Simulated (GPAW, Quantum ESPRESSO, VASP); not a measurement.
# Schottky barrier of zirconium on n-type silicon, estimated from zinc and nickel contacts

I want to know whether the barrier of a zirconium contact on n-type silicon can be foreseen from two other metals. The barrier decides whether the contact rectifies or passes current easily, and a metal's work function is a useful guide to it only if the Fermi level at the interface is free to move. Zinc and nickel, with well-separated work functions, should show how free it is. I then check the estimate against a measured zirconium barrier.

## From level alignment to a straight line

The electron barrier is $\Phi=E_C-E_F$, taken at the interface. If the interface carries no charge, the vacuum levels of metal and silicon line up. The Fermi level lies $\phi_M$ below them and the conduction band edge $\chi$ below them, so

$$\Phi=\phi_M-\chi .$$

This is the Schottky-Mott rule, with slope one.

Now I let the interface have states in the gap, with density $D$ per area and energy, neutral when filled up to $E_N$. I take $D$ as constant between $E_N$ and $E_F$, because two contacts could not fix its shape, and I use a sharp Fermi edge, because thermal smearing is small on the scale of the barrier. The charge per area is

$$\sigma=-e\int_{E_N}^{E_F}D\,dE=eD(E_N-E_F).$$

The counter-charge $-\sigma$ sits in the metal, a distance $\delta$ away. I neglect the depletion charge in the silicon, which is small beside a dense layer of interface states at moderate doping. The field between the two sheets is then uniform, and the step in electron energy is

$$\Delta=e\int_0^\delta\frac{\sigma}{\varepsilon_0\varepsilon_i}\,dx=\frac{e^2D\delta}{\varepsilon_0\varepsilon_i}(E_N-E_F).$$

For positive $\sigma$ the silicon bands move down relative to the metal, so the step lowers the barrier. With $\Phi_N=E_C-E_N$ I have $E_N-E_F=\Phi-\Phi_N$, and therefore

$$\Phi=\phi_M-\chi-\frac{e^2D\delta}{\varepsilon_0\varepsilon_i}(\Phi-\Phi_N).$$

Collecting the terms in $\Phi$ gives the result of Cowley and Sze:

$$\Phi=S(\phi_M-\chi)+(1-S)\Phi_N,\qquad S=\frac{1}{1+e^2D\delta/(\varepsilon_0\varepsilon_i)} .$$

With no states $S=1$. With very many, $S\to0$ and every metal gives $\Phi_N$. Solved for the density,

$$D=\frac{\varepsilon_0\varepsilon_i}{e^2\delta}\left(\frac1S-1\right).$$

If $D$, $\delta/\varepsilon_i$ and $\Phi_N$ are the same for all the contacts, $\chi$ and $\Phi_N$ cancel in the difference between two metals:

$$S=\frac{\Phi_{Ni}-\Phi_{Zn}}{\phi_{Ni}-\phi_{Zn}} .$$

That sameness is the boldest assumption here. I make it because without it two metals say nothing about a third.

## Numbers

| quantity | symbol | value | unit | origin |
| --- | --- | --- | --- | --- |
| work function of clean Zn(0001) | $\phi_{Zn}$ | 4.026 | eV | computed [1] |
| work function of clean Ni(111) | $\phi_{Ni}$ | 5.063 | eV | computed [2] |
| work function of clean Zr(0001) | $\phi_{Zr}$ | 4.168 | eV | computed [3] |
| electron barrier of Zn | $\Phi_{Zn}$ | 0.75 | eV | measured [4] |
| electron barrier of Ni | $\Phi_{Ni}$ | 0.66 | eV | measured [5] |
| vacuum-equivalent width δ/ε_i of the interface dipole layer | $\delta/\varepsilon_i$ | 1 | Å | model parameter: chosen, of the size of a bond over a small permittivity |

[1] Computed: Quantum ESPRESSO 7.5, plane-wave DFT, PBE, GBRV ultrasoft pseudopotentials.

[2] Computed: VASP 6.6.1, plane waves and PAW, Kohn-Sham DFT, PBE.

[3] Computed: GPAW 26.7.0, PAW setups; slab in vacuum.

[4] Measured: a printed reference work on Schottky barrier heights of metals and silicides on silicon; electron barrier on n-type Si; capacitance-voltage and current-voltage.

[5] Measured: a printed reference work on Schottky diode barrier heights and operation; electron barrier (n-type); metal contact, silicon implied by context; Representative value; depends on surface preparation.

The slope is

$$S=\frac{0.66-0.75}{5.063-4.026}=\frac{-0.09}{1.037}=-0.0868 .$$

A negative slope lies outside the model, since any real density of states gives $S$ between zero and one. Put into the formula for $D$, it would return a negative density. So I read no density from it, and the layer width $\delta/\varepsilon_i$ goes unused.

Nor would a small repair of the data help. Raising the nickel barrier by a tenth of an eV makes the slope about $+0.01$; lowering the zinc barrier by a tenth as well makes it about $+0.1$. For small $S$ the density goes as $1/S$, so these two readings differ about tenfold in $D$. What survives, provided the two contacts share one line, is that the pinning is strong: a unit slope would need the two barriers to differ by 1.037 eV, with nickel the higher.

I still use the line as an empirical interpolation for zirconium:

$$\Phi_{Zr}=0.75\ \text{eV}+(-0.0868)(4.168-4.026)\ \text{eV}=0.738\ \text{eV}.$$

For contrast, a unit slope counted from the zinc contact gives

$$\Phi^{SM}=0.75\ \text{eV}+(4.168-4.026)\ \text{eV}=0.892\ \text{eV},$$

and complete pinning, with the mean of the two measured barriers as the common value, gives

$$\Phi^{pin}=\frac{0.75+0.66}{2}\ \text{eV}=0.705\ \text{eV}.$$

## Against the measured barrier

| quantity | estimate | reference | unit | estimate less reference |
| --- | --- | --- | --- | --- |
| barrier of Zr, linear pinning model | 0.738 | 0.55 (a) | eV | +0.188 |
| unit slope from the first metal (the Schottky-Mott slope, not its absolute value φ_M − χ) | 0.892 | 0.55 (a) | eV | +0.342 |
| complete pinning | 0.705 | 0.55 (a) | eV | +0.155 |

(a) Measured, as in [5].

From zinc and nickel I should expect a zirconium barrier of about 0.7 eV. The measured one is lower by 0.188 eV than the line says. Complete pinning comes closer by only 0.033 eV, too little to prefer it.

On so flat a line the work functions cannot explain the miss. They belong to clean, close-packed faces, while evaporated films are polycrystalline and may differ from them by some tenths of an eV; the error of PBE is roughly of the same size. A slope of about a tenth reduces such errors to a few hundredths of an eV in the barrier. The unit-slope estimate takes them in full, so its larger miss does not by itself rule that slope out. The case against it comes from nickel, and it too assumes a common line.

The size of the gap between zinc and zirconium hints at where the trouble lies. The measured barriers are 0.55 eV for zirconium and 0.75 eV for zinc, so zirconium lies about 0.2 eV below. That is more than twice the difference between zinc and nickel from which I took the slope. The order of the two metals proves little: their computed work functions differ by only 0.142 eV and come from two different programs, so errors of some tenths of an eV could reverse it, and with it the sign of the difference the model expects. The size says more. With a slope of 0.1, the work function of zirconium would have to lie 0.2 / 0.1 = 2 eV below that of zinc, far more than such errors allow. If the slope is that small, something other than the work function must differ, either in the contacts or in the way their barriers were measured.

Two possible causes single out zinc. Its barrier comes from a different reference work, and rests partly on capacitance-voltage data, which tend to lie above current-voltage values. If it is a tenth of an eV too high for this comparison, the estimate falls by nearly as much and about half of the miss is gone. The nickel and zirconium values, from matching descriptions of a source in which silicon is implied by the context, give a slope of about $+0.1$ between them, so the negative sign comes in only with zinc, though a nickel barrier a tenth of an eV higher would remove it as well.

The other possible cause is chemistry. Nickel and zirconium form silicides with silicon and zinc does not; zirconium also takes up oxygen from a native oxide. A reacted contact has its own dipole and its own $\Phi_N$, which breaks the assumption that one line serves all three metals. The nearly equal barriers of zinc and nickel would then no longer prove strong pinning, since a different $\Phi_N$ could offset the difference in work function. That this accounts for the rest of the miss is my conjecture: a change of about a tenth of an eV would be enough, but the model does not fix its sign. The zirconium value is itself only representative and depends on surface preparation, so I would trust the line for silicon contacts to no better than about 0.2 eV.

Wall times in the study that this comes from, which may hold more runs than are used here, on shared hosts:

| program | run | level | formula | atoms | k-mesh | cutoff | hardware | wall time |
| --- | --- | --- | --- | --- | --- | --- | --- | --- |
| Quantum ESPRESSO's pw.x | relaxation of atoms | PBE | Zn | 6 | 12×12×1 | 40 Ry | 8 MPI ranks of Arm Neoverse V1 | 6.8 min |
| Quantum ESPRESSO's pw.x | SCF | PBE | Zn | 6 | 12×12×1 | 40 Ry | 8 MPI ranks of Arm Neoverse V1 | 26 s |
| Quantum ESPRESSO's pp.x | post-processing | PBE | Zn | 6 | – | – | 8 MPI ranks of Arm Neoverse V1 | 0.79 s |

Each time is that of one step. Some steps read the files of earlier runs, which need not all be listed here.
